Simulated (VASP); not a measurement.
VASP runs on V (bcc) share one base input (PBE GGA, plane waves, VASP's PBE PAW potentials (set 64)) and change the settings named in each case.

File KPOINTS:
```
Automatic mesh
0
Gamma
14 14 14
0 0 0
```

**INCAR**
```
SYSTEM = V
PREC = Accurate
ENCUT = 550
EDIFF = 1E-7
NELM = 100
ALGO = Normal
LREAL = .FALSE.
LASPH = .TRUE.
ISMEAR = 1
SIGMA = 0.1
GGA = PE
LMAXMIX = 4
LWAVE = .FALSE.
LCHARG = .FALSE.
ISIF = 2
```

POSCAR:
```
V
1
   -1.5150000000     1.5150000000     1.5150000000
    1.5150000000    -1.5150000000     1.5150000000
    1.5150000000     1.5150000000    -1.5150000000
V
1
Direct
  0.0000000000   0.0000000000   0.0000000000
```

POTCAR, in this order: V_sv (PBE.64 set). Program: vasp_std.

```json
[
 {"change": "base run", "electronic steps": "12"},
 {"change": "NBANDS = 8, NEDOS = 601", "electronic steps": "12"},
 {"change": "NBANDS = 9, NEDOS = 601", "electronic steps": "13"},
 {"change": "NBANDS = 11, NEDOS = 601", "electronic steps": "13"},
 {"change": "NBANDS = 15, NEDOS = 601", "electronic steps": "13"},
 {"change": "NBANDS = 23, NEDOS = 601", "electronic steps": "13"},
 {"change": "NBANDS = 39, NEDOS = 601", "electronic steps": "13"},
 {"change": "NBANDS = 71, NEDOS = 601", "electronic steps": "11"},
 {"change": "NBANDS = 135, NEDOS = 601", "electronic steps": "12"}
]
```

The compound is V in the bcc structure. The cell was not relaxed at this level. The run is not spin-polarised, so no magnetic state was tried.
